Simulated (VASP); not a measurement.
Output of a VASP run:

**OSZICAR**
```
       N       E                     dE             d eps       ncg     rms          rms(c)
DAV:   1    -0.394754004242E+02   -0.39475E+02   -0.22187E-03  8686   0.888E-01    0.378E-01
DAV:   2    -0.395170714728E+02   -0.41671E-01   -0.13663E-01  8888   0.695E+00    0.271E+00
DAV:   3    -0.394752442065E+02    0.41827E-01   -0.96355E-02  8808   0.602E+00    0.478E-01
DAV:   4    -0.394744806518E+02    0.76355E-03   -0.48110E-03  7666   0.123E+00    0.964E-02
DAV:   5    -0.394744849954E+02   -0.43436E-05   -0.45206E-04  6942   0.291E-01    0.177E-02
DAV:   6    -0.394744915080E+02   -0.65126E-05   -0.30318E-05  6552   0.701E-02    0.151E-02
DAV:   7    -0.394744910883E+02    0.41970E-06   -0.65716E-06  5534   0.463E-02
   1 F= -.39474491E+02 E0= -.39474360E+02  d E =-.392250E-03  mag=    12.0219
```

**OUTCAR**
```
------------------------ aborting loop because EDIFF is reached ----------------------------------------
  FORCE on cell =-STRESS in cart. coord.  units (eV):
  Direction    XX          YY          ZZ          XY          YZ          ZX
  --------------------------------------------------------------------------------------
  Total       -1.1365279     -1.3105528     -0.0412891     -0.2461085      0.0000000      0.0000000
  in kB      -12.9159352    -14.8936202     -0.4692254     -2.7968703      0.0000000      0.0000000
  external PRESSURE =      -9.4262603 kB  Pullay stress =       0.0000000 kB
  volume of cell :      140.98
      direct lattice vectors                 reciprocal lattice vectors
     2.454083159  0.000000000  0.000000000     0.407484154  0.144067479  0.000000000
    -0.818028049  2.313731521  0.000000000     0.000000000  0.432202263  0.000000000
     0.000000000  0.000000000 24.829192849     0.000000000  0.000000000  0.040275171
 POSITION                                       TOTAL-FORCE (eV/Angst)
 -----------------------------------------------------------------------------------
      0.81803      1.15687      8.41059         0.000000      0.000000     -0.016718
      0.00000      0.00000     10.40251        -0.000000      0.000000     -0.006086
      0.81803      1.15687     12.41460         0.000000      0.000000      0.000000
      0.00000      0.00000     14.42669        -0.000000     -0.000000      0.006086
      0.81803      1.15687     16.41860         0.000000      0.000000      0.016718
 -----------------------------------------------------------------------------------
    total drift:                                0.000000      0.000000      0.000000
  FREE ENERGIE OF THE ION-ELECTRON SYSTEM (eV)
  ---------------------------------------------------
  free  energy   TOTEN  =       -39.4744910883 eV

  energy  without entropy=      -39.4740988378  energy(sigma->0) =      -39.47436034

 total charge

# of ion       s       p       d       tot
------------------------------------------
    1        0.479   0.400   6.218   7.096
    2        0.484   0.533   6.251   7.268
    3        0.484   0.534   6.238   7.255
    4        0.484   0.533   6.251   7.268
    5        0.479   0.400   6.218   7.096
--------------------------------------------------
tot          2.409   2.399  31.175  35.983

 magnetization (x)

# of ion       s       p       d       tot
------------------------------------------
    1       -0.005  -0.019   2.557   2.534
    2       -0.015  -0.057   2.370   2.298
    3       -0.014  -0.057   2.328   2.257
    4       -0.015  -0.057   2.370   2.298
    5       -0.005  -0.019   2.557   2.534
--------------------------------------------------
tot         -0.055  -0.208  12.184  11.921
```
(Selected blocks of OUTCAR.)

POSCAR:
```
Fe(110) slab
1
    2.4540831588     0.0000000000     0.0000000000
   -0.8180280487     2.3137315212     0.0000000000
    0.0000000000     0.0000000000    24.8291928487
Fe
5
Direct
  0.5000000000   0.5000000000   0.3387379007
  0.0000000000   0.0000000000   0.4189627596
  0.5000000000   0.5000000000   0.5000000000
  0.0000000000   0.0000000000   0.5810372404
  0.5000000000   0.5000000000   0.6612620993
```

Reconstruct the remaining input files.

This is not unique; one that fits is the input of the run itself, PBE GGA, plane waves, VASP's PBE PAW potentials (set 64).

### INCAR
```
LMAXMIX=4
MAGMOM=5*2.5
NELM=100
GGA=PE   ! PBE
LDIPOL=T
LASPH=T   ! aspherical one-centre terms
LCHARG=F
ISMEAR=1   ! Methfessel-Paxton
ALGO=Normal   ! blocked Davidson
DIPOL=0.5 0.5 0.5
ISPIN=2   ! spin-polarised
LORBIT=11   ! lm-projected
NELMIN=4
PREC=Normal
EDIFF=1E-6
SYSTEM=Fe(110) slab
SIGMA=0.1   ! width (eV)
LVHAR=T
ENCUT=400
IDIPOL=3
LREAL=F   ! projection in real space or not
LWAVE=F
```

**KPOINTS**
```
Automatic mesh
0
Gamma
12 12 1
0 0 0
```

POTCAR, in this order: Fe (PBE.64 set). Program: vasp_std. Read from the step before: WAVECAR.

The cell is a thin slab with vacuum, built from Fe (bcc): (110) face.
